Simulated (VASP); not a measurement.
These are PBEsol GGA, VASP's PBE PAW potentials (set 64) (plane waves; VASP 6.6.1) values and carry that method's errors.

VASP ran on this input.

File KPOINTS:
```
Automatic mesh
0
Gamma
  3 3 7
0 0 0
```

### POSCAR
```
Si3N4
1
    7.6045400000     0.0000000000     0.0000000000
   -3.8022700000     6.5857250000     0.0000000000
    0.0000000000     0.0000000000     2.9052000000
Si N
6 8
Direct
  0.2308880000   0.8307230000   0.7451250000
  0.7605250000   0.1772990000   0.2397850000
  0.4012550000   0.2231980000   0.2502350000
  0.5944520000   0.7703610000   0.7429810000
  0.1818310000   0.4128560000   0.7413510000
  0.8254040000   0.5952190000   0.2226550000
  0.3339500000   0.6737860000   0.7591980000
  0.6577730000   0.3217170000   0.2510980000
  0.9716180000   0.6673300000   0.7573580000
  0.0444450000   0.3364560000   0.2590870000
  0.3008410000   0.9666710000   0.2444050000
  0.7014640000   0.0282610000   0.7842640000
  0.3327710000   0.2975360000   0.7682570000
  0.6627840000   0.6985870000   0.2342030000
```

### INCAR
```
ISMEAR=0
GGA=PS
LCHARG=.FALSE.
SYSTEM=Si3N4
NELM=100   # most electronic steps
ALGO=Normal   # blocked Davidson
SIGMA=0.02
PREC=Accurate
LASPH=.TRUE.
LREAL=Auto
LWAVE=.FALSE.
ENCUT=600
ISIF=2   # forces and stress, cell fixed
EDIFF=1E-6   # SCF stop (eV)
```

POTCAR, in this order: Si N (PBE.64 set). Program: vasp_std.

Output of the run:

File OUTCAR:
```
 ion  position               nearest neighbor table
   1  0.231  0.831  0.745-  11 1.70  11 1.71   7 1.72   9 1.73   3 2.96   3 2.98   5 3.01   6 3.02
                             4 3.02   6 3.08
   2  0.761  0.177  0.240-   8 1.64  12 1.65  12 1.87  10 1.88   3 2.92   6 2.96   4 3.06   4 3.07
                             5 3.14   5 3.14
   3  0.401  0.223  0.250-  13 1.69  11 1.70   8 1.70  13 1.77   2 2.92   1 2.96   1 2.98   6 3.05
                             5 3.05   5 3.08
   4  0.594  0.770  0.743-  14 1.70  12 1.71   7 1.74  14 1.74   5 2.95   1 3.02   6 3.02   2 3.06
                             2 3.07   6 3.08
   5  0.182  0.413  0.741-  10 1.67   7 1.73  10 1.76  13 1.76   4 2.95   1 3.01   3 3.05   3 3.08
                             2 3.14   2 3.14
   6  0.825  0.595  0.223-   9 1.66  14 1.77   8 1.82   9 1.83   2 2.96   1 3.02   4 3.02   3 3.05
                             4 3.08   1 3.08
   7  0.334  0.674  0.759-   1 1.72   5 1.73   4 1.74
   8  0.658  0.322  0.251-   2 1.64   3 1.70   6 1.82
   9  0.972  0.667  0.757-   6 1.66   1 1.73   6 1.83
  10  0.044  0.336  0.259-   5 1.67   5 1.76   2 1.88
  11  0.301  0.967  0.244-   3 1.70   1 1.70   1 1.71
  12  0.701  0.028  0.784-   2 1.65   4 1.71   2 1.87
  13  0.333  0.298  0.768-   3 1.69   5 1.76   3 1.77
  14  0.663  0.699  0.234-   4 1.70   4 1.74   6 1.77
  LATTYP: Found a hexagonal cell.
 ALAT       =     7.6045400000
 C/A-ratio  =     0.3820349423
 Subroutine PRICEL returns:
 Original cell was already a primitive cell.
 Subroutine GETGRP returns: Found  1 space group operations
The static configuration has the point symmetry C_1 .
The dynamic configuration has the point symmetry C_1 .
 Subroutine INISYM returns: Found  1 space group operations
 Subroutine IBZKPT returns following result:
 Found     32 irreducible k-points:

 Following reciprocal coordinates:
            Coordinates               Weight
  0.000000  0.000000  0.000000      1.000000
  0.333333  0.000000  0.000000      2.000000
  0.000000  0.333333  0.000000      2.000000
 -0.333333  0.333333  0.000000      2.000000
  0.333333  0.333333  0.000000      2.000000
  0.000000  0.000000  0.142857      2.000000
  0.333333  0.000000  0.142857      2.000000
  0.000000  0.333333  0.142857      2.000000
 -0.333333  0.333333  0.142857      2.000000
 -0.333333 -0.000000  0.142857      2.000000
  0.000000 -0.333333  0.142857      2.000000
  0.333333 -0.333333  0.142857      2.000000
  0.333333  0.333333  0.142857      2.000000
 -0.333333 -0.333333  0.142857      2.000000
  0.000000  0.000000  0.285714      2.000000
  0.333333  0.000000  0.285714      2.000000
  0.000000  0.333333  0.285714      2.000000
 -0.333333  0.333333  0.285714      2.000000
 -0.333333 -0.000000  0.285714      2.000000
  0.000000 -0.333333  0.285714      2.000000
  0.333333 -0.333333  0.285714      2.000000
  0.333333  0.333333  0.285714      2.000000
 -0.333333 -0.333333  0.285714      2.000000
  0.000000  0.000000  0.428571      2.000000
  0.333333  0.000000  0.428571      2.000000
  0.000000  0.333333  0.428571      2.000000
 -0.333333  0.333333  0.428571      2.000000
 -0.333333 -0.000000  0.428571      2.000000
  0.000000 -0.333333  0.428571      2.000000
  0.333333 -0.333333  0.428571      2.000000
  0.333333  0.333333  0.428571      2.000000
 -0.333333 -0.333333  0.428571      2.000000
   k-points           NKPTS =     32   k-points in BZ     NKDIM =     32   number of bands    NBANDS=     40
   number of dos      NEDOS =    301   number of ions     NIONS =     14
   total plane-waves  NPLWV =  98304
   dimension x,y,z NGX =    64 NGY =   64 NGZ =   24
   dimension x,y,z NGXF=   128 NGYF=  128 NGZF=   48
   ions per type =               6   8
   PREC   = accura    normal or accurate (medium, high low for compatibility)
   ISTART =      0    job   : 0-new  1-cont  2-samecut
...
```

### OSZICAR
```
       N       E                     dE             d eps       ncg     rms          rms(c)
DAV:   1     0.339135347199E+03    0.33914E+03   -0.34859E+04  2568   0.166E+03
DAV:   2    -0.108000018389E+03   -0.44714E+03   -0.42913E+03  3320   0.332E+02
DAV:   3    -0.135274611400E+03   -0.27275E+02   -0.27109E+02  3072   0.932E+01
DAV:   4    -0.135804010783E+03   -0.52940E+00   -0.52739E+00  3136   0.128E+01
DAV:   5    -0.135818935099E+03   -0.14924E-01   -0.14918E-01  2984   0.205E+00    0.296E+01
DAV:   6    -0.119768009952E+03    0.16051E+02   -0.62879E+01  3072   0.351E+01    0.134E+01
DAV:   7    -0.119513215994E+03    0.25479E+00   -0.31525E+00  3320   0.893E+00    0.626E+00
DAV:   8    -0.119400145072E+03    0.11307E+00   -0.21247E-01  3064   0.264E+00    0.193E+00
DAV:   9    -0.119387561059E+03    0.12584E-01   -0.36002E-02  3072   0.102E+00    0.313E-01
DAV:  10    -0.119388935285E+03   -0.13742E-02   -0.38382E-03  3096   0.338E-01    0.172E-01
DAV:  11    -0.119389450955E+03   -0.51567E-03   -0.80527E-04  3072   0.161E-01    0.450E-02
DAV:  12    -0.119389517124E+03   -0.66169E-04   -0.83520E-05  3088   0.556E-02    0.183E-02
DAV:  13    -0.119389547015E+03   -0.29891E-04   -0.41790E-05  3096   0.336E-02    0.818E-03
DAV:  14    -0.119389553379E+03   -0.63635E-05   -0.73959E-06  3104   0.167E-02    0.429E-03
DAV:  15    -0.119389557003E+03   -0.36244E-05   -0.39977E-06  2648   0.898E-03    0.246E-03
DAV:  16    -0.119389557345E+03   -0.34215E-06   -0.38167E-07  2056   0.399E-03
   1 F= -.11938956E+03 E0= -.11938956E+03  d E =-.256597E-21
```

**OUTCAR**
```
------------------------ aborting loop because EDIFF is reached ----------------------------------------
  FORCE on cell =-STRESS in cart. coord.  units (eV):
  Direction    XX          YY          ZZ          XY          YZ          ZX
  --------------------------------------------------------------------------------------
  Total        2.7654277      4.3747779      5.4149375     -2.3549529      0.9658712      0.7077966
  in kB       30.4523149     48.1741455     59.6281667    -25.9322518     10.6359734      7.7941096
  external PRESSURE =      46.0848757 kB  Pullay stress =       0.0000000 kB
  volume of cell :      145.50
      direct lattice vectors                 reciprocal lattice vectors
     7.604540000  0.000000000  0.000000000     0.131500393  0.075921785  0.000000000
    -3.802270000  6.585725000  0.000000000     0.000000000  0.151843571  0.000000000
     0.000000000  0.000000000  2.905200000     0.000000000  0.000000000  0.344210381
 POSITION                                       TOTAL-FORCE (eV/Angst)
 -----------------------------------------------------------------------------------
     -1.40284      5.47091      2.16474         0.933807     -1.396681      0.030578
      5.10930      1.16764      0.69662         3.840910     -0.478965      2.735843
      2.20270      1.46992      0.72698        -0.728115      1.058302      1.200518
      1.59141      5.07339      2.15851        -0.903626     -0.083267     -0.353811
     -0.18705      2.71896      2.15377         0.288727     -0.157676      1.651088
      4.01363      3.91995      0.64686        -1.025275     -1.168968      2.550138
     -0.02238      4.43737      2.20562         0.635227     -0.159555     -0.342366
      3.77881      2.11874      0.72949        -0.489710      3.307893     -0.073558
      4.85134      4.39485      2.20028        -0.563039      0.072669     -2.434339
     -0.94131      2.21581      0.75270        -2.628670     -1.351913     -1.448217
     -1.38779      6.36623      0.71005        -0.485415      0.332462      0.338585
      5.22686      0.18612      2.27844        -0.128233      0.458415     -3.196949
      1.39926      1.95949      2.23194        -0.394336      0.205375     -1.641514
      2.38395      4.60070      0.68041         1.647747     -0.638091      0.984004
 -----------------------------------------------------------------------------------
    total drift:                               -0.001519      0.006907     -0.000449
  FREE ENERGIE OF THE ION-ELECTRON SYSTEM (eV)
  ---------------------------------------------------
  free  energy   TOTEN  =      -119.3895573453 eV

  energy  without entropy=     -119.3895573453  energy(sigma->0) =     -119.38955735
```
(Selected blocks of OUTCAR.)

The structure comes from a computed database's Si3N4 entry; how it stands against other phases isn't given here. The atoms were displaced at random from that entry's sites (space group 176, β-Si3N4), hence the large forces and the lost symmetry. Neither cell nor atoms were relaxed at this level. The run is one of a series of settings (ENCUT = 600 against the base run), some of them coarse on purpose.
